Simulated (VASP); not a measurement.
A run of VASP 6.6.1 is set up as follows.

INCAR

```
PREC = Accurate ; ENCUT = 520
EDIFF = 1E-6 ; ISMEAR = 0
SIGMA = 0.1 ; LREAL = F
LASPH = T ; NELM = 120
ALGO = Normal ; ISIF = 3
LWAVE = F ; LCHARG = F
GGA = PE ; IBRION = 2
NSW = 90 ; EDIFFG = -0.01
KPAR = 4
```

File KPOINTS:

```
Automatic mesh
0
Gamma
  8 5 5
```

Contents of POSCAR:

```
SiB
1.0
    3.4452917300      0.0000000000      0.0000000000
    0.0000000000      5.8001589500      0.0000000000
   -1.4435362000      0.0000000000      4.7160832400
Si B
4 4
Direct
    0.6806080900      0.4631035900      0.4289739500
    0.2406674700      0.4987156900      0.9191751500
    0.3193919100      0.9631035900      0.5710260500
    0.7593325300      0.9987156900      0.0808248500
    0.7803424800      0.1274174300      0.4899118900
    0.1447468300      0.1434463300      0.8786704900
    0.2196575200      0.6274174300      0.5100881100
    0.8552531700      0.6434463300      0.1213295100
```

Potentials or basis: VASP PAW PBE potentials, release 64 (Si, B).

Command:

```console
$ cat potpaw_PBE.64/Si/POTCAR potpaw_PBE.64/B/POTCAR > POTCAR
$ mpirun -np 4 vasp_std > vasp.out
```

(1) What does it give for the relaxed cell?

(2) Predict the space group after relaxing (to 0.05 Å).

(3) Predict the band gap on the k mesh.

Answers

(1) a = 3.447 Å, b = 5.801 Å, c = 4.932 Å, α = 90.00°, β = 107.07°, γ = 90.00°.

(2) P2_1 (No. 4).

(3) none (metal or under the smearing width).

Cost: the PBE cell relaxation behind this (8 atoms in its input) took 44 s of wall time on 4 MPI ranks of Intel Xeon Platinum 8488C (Sapphire Rapids). The host was shared with other jobs, which can slow a run.
